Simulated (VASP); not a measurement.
Output of a VASP run:

File OUTCAR:
```
 ion  position               nearest neighbor table
   1  0.000  0.000  0.000-   2 3.03   3 3.03   3 3.03   2 3.03   3 3.03   2 3.03
   2  0.333  0.667  0.232-   1 3.03   1 3.03   1 3.03
   3  0.667  0.333  0.768-   1 3.03   1 3.03   1 3.03
  LATTYP: Found a hexagonal cell.
 ALAT       =     4.3302926389
 C/A-ratio  =     1.7107753736
 Subroutine PRICEL returns:
 Original cell was already a primitive cell.
 Subroutine GETGRP returns: Found 12 space group operations
The static configuration has the point symmetry D_3d.
The dynamic configuration has the point symmetry D_3d.
 Subroutine INISYM returns: Found 12 space group operations
 Subroutine IBZKPT returns following result:
 Found     24 irreducible k-points:

 Following reciprocal coordinates:
            Coordinates               Weight
  0.000000  0.000000  0.000000      1.000000
  0.166667 -0.000000  0.000000      6.000000
  0.333333  0.000000  0.000000      6.000000
  0.500000  0.000000  0.000000      3.000000
  0.166667  0.166667  0.000000      6.000000
  0.333333  0.166667  0.000000     12.000000
  0.333333  0.333333  0.000000      2.000000
  0.000000  0.000000  0.250000      2.000000
  0.166667 -0.000000  0.250000      6.000000
 -0.000000  0.166667  0.250000      6.000000
  0.333333  0.000000  0.250000      6.000000
  0.000000  0.333333  0.250000      6.000000
  0.500000  0.000000  0.250000      6.000000
  0.166667  0.166667  0.250000     12.000000
  0.333333  0.166667  0.250000     12.000000
 -0.166667  0.500000  0.250000     12.000000
  0.333333  0.333333  0.250000      4.000000
  0.000000  0.000000  0.500000      1.000000
  0.166667 -0.000000  0.500000      6.000000
  0.333333  0.000000  0.500000      6.000000
  0.500000  0.000000  0.500000      3.000000
  0.166667  0.166667  0.500000      6.000000
  0.333333  0.166667  0.500000     12.000000
  0.333333  0.333333  0.500000      2.000000
   k-points           NKPTS =     24   k-points in BZ     NKDIM =     24   number of bands    NBANDS=     17
   number of dos      NEDOS =    301   number of ions     NIONS =      3
   total plane-waves  NPLWV =  55296
   dimension x,y,z NGX =    32 NGY =   32 NGZ =   54
   dimension x,y,z NGXF=    64 NGYF=   64 NGZF=  108
   ions per type =               1   2
   PREC   = accura    normal or accurate (medium, high low for compatibility)
   ISTART =      0    job   : 0-new  1-cont  2-samecut
   ICHARG =      2    charge: 1-file 2-atom 10-const
   ISPIN  =      1    spin polarized calculation?
   LNONCOLLINEAR =      F non collinear calculations
   LSORBIT =      F    spin-orbit coupling
   INIWAV =      1    electr: 0-lowe 1-rand  2-diag
   ENCUT  =  480.0 eV  35.28 Ry    5.94 a.u.   7.74  7.74 13.23*2*pi/ulx,y,z
   NELM   =    100;   NELMIN=  2; NELMDL= -5     # of ELM steps
   EDIFF  = 0.1E-06   stopping-criterion for ELM
   LREAL  =      F    real-space projection
   NLSPLINE    = F    spline interpolate recip. space projectors
   LMAXMIX     =    4 max onsite mixed and CHGCAR
   VOSKOWN=      0    Vosko Wilk Nusair interpolation
   EDIFFG = 0.1E-05   stopping-criterion for IOM
   NSW    =      0    number of steps for IOM
   NBLOCK =      1;   KBLOCK =      1    inner block; outer block
   IBRION =     -1    ionic relax: 0-MD 1-quasi-New 2-CG
   NFREE  =      0    steps in history (QN), initial steepest desc. (CG)
   ISIF   =      2    stress and relaxation
   ISYM   =      2    0-nonsym 1-usesym 2-fastsym
   TEIN   =    0.0    initial temperature
   TEBEG  =    0.0;   TEEND  =   0.0 temperature during run
   SMASS  =  -3.00    Nose mass-parameter (am)
   PSTRESS=    0.0 pullay stress
   NELECT =      26.0000    total number of electrons
   EFERMI =   0.00;   METHOD = LEGACY
   ISMEAR =     0;   SIGMA  =   0.05  broadening in eV -4-tet -1-fermi 0-gaus
   IALGO  =     38    algorithm
   LDIAG  =      T    sub-space diagonalisation (order eigenvalues)
   IMIX   =      4    mixing-type and parameters
     AMIX     =   0.40;   BMIX     =  1.00
...
```

OSZICAR:
```
       N       E                     dE             d eps       ncg     rms          rms(c)
DAV:   1     0.159295343862E+03    0.15930E+03   -0.10978E+04   816   0.121E+03
DAV:   2     0.337114081062E+01   -0.15592E+03   -0.15210E+03  1029   0.267E+02
DAV:   3    -0.574692399693E+01   -0.91181E+01   -0.90996E+01   920   0.672E+01
DAV:   4    -0.590481207687E+01   -0.15789E+00   -0.15787E+00  1294   0.813E+00
DAV:   5    -0.590580207803E+01   -0.99000E-03   -0.98997E-03  1051   0.540E-01    0.593E+00
DAV:   6    -0.557413762410E+01    0.33166E+00   -0.71835E-01   866   0.865E+00    0.504E+00
DAV:   7    -0.554604071570E+01    0.28097E-01   -0.22804E-01   962   0.310E+00    0.215E+00
DAV:   8    -0.554587035257E+01    0.17036E-03   -0.27479E-02   923   0.197E+00    0.397E-01
DAV:   9    -0.554577891444E+01    0.91438E-04   -0.30869E-03  1039   0.628E-01    0.117E-01
DAV:  10    -0.554579576478E+01   -0.16850E-04   -0.37595E-04   887   0.205E-01    0.355E-02
DAV:  11    -0.554581189795E+01   -0.16133E-04   -0.40195E-05  1057   0.550E-02    0.167E-02
DAV:  12    -0.554581233288E+01   -0.43493E-06   -0.20314E-06  1122   0.118E-02    0.113E-02
DAV:  13    -0.554581209783E+01    0.23505E-06   -0.18990E-06  1020   0.125E-02    0.185E-03
DAV:  14    -0.554581210482E+01   -0.69858E-08   -0.21979E-07   752   0.511E-03
   1 F= -.55458121E+01 E0= -.55458121E+01  d E =-.695708E-11
```

File OUTCAR:
```
------------------------ aborting loop because EDIFF is reached ----------------------------------------
  FORCE on cell =-STRESS in cart. coord.  units (eV):
  Direction    XX          YY          ZZ          XY          YZ          ZX
  --------------------------------------------------------------------------------------
  Total        0.0931710      0.0931711      0.1404528      0.0000000      0.0000000      0.0000000
  in kB        1.2408411      1.2408413      1.8705336      0.0000000      0.0000000      0.0000000
  external PRESSURE =       1.4507387 kB  Pullay stress =       0.0000000 kB
  volume of cell :      120.30
      direct lattice vectors                 reciprocal lattice vectors
     2.165146187 -3.750143508  0.000000000     0.230931289 -0.133328231  0.000000000
     2.165146187  3.750143508  0.000000000     0.230931289  0.133328231  0.000000000
     0.000000000  0.000000000  7.408158007     0.000000000  0.000000000  0.134986322
  FREE ENERGIE OF THE ION-ELECTRON SYSTEM (eV)
  ---------------------------------------------------
  free  energy   TOTEN  =        -5.5458121048 eV

  energy  without entropy=       -5.5458121048  energy(sigma->0) =       -5.54581210
```
(Selected blocks of OUTCAR.)

**POSCAR**
```
CdI2
1
    2.1651461869    -3.7501435076     0.0000000000
    2.1651461869     3.7501435076    -0.0000000000
    0.0000000000     0.0000000000     7.4081580072
Cd I
1 2
Direct
  1.0000000000   0.0000000000   0.0000000000
  0.3333330000   0.6666670000   0.2318990081
  0.6666670000   0.3333330000   0.7681009919
```

**Question.** Reconstruct the remaining input files.

**Answer.** One answer among several that fit: the input of the run itself, PBE GGA, plane waves, VASP's PBE PAW potentials (set 64).

KPOINTS:
```
Regular mesh
0
gamma
  6 6 4
0 0 0
```

INCAR:
```
ALGO = Normal
EDIFF = 1E-7
ENCUT = 480
GGA = PE
ISIF = 2
ISMEAR = 0
LASPH = .TRUE.
LCHARG = .FALSE.
LMAXMIX = 4
LREAL = .FALSE.
LWAVE = .FALSE.
NELM = 100
PREC = Accurate
SIGMA = 0.05
SYSTEM = CdI2
```

POTCAR, in this order: Cd I (PBE.64 set). Program: vasp_std.

Without a dispersion term in the relaxation, distances and binding between the weakly bound layers, chains or molecules are unreliable, and so is what depends on them.

The compound is CdI2 in the 1T layered structure. It was relaxed first, which changed the volume by +13 %.
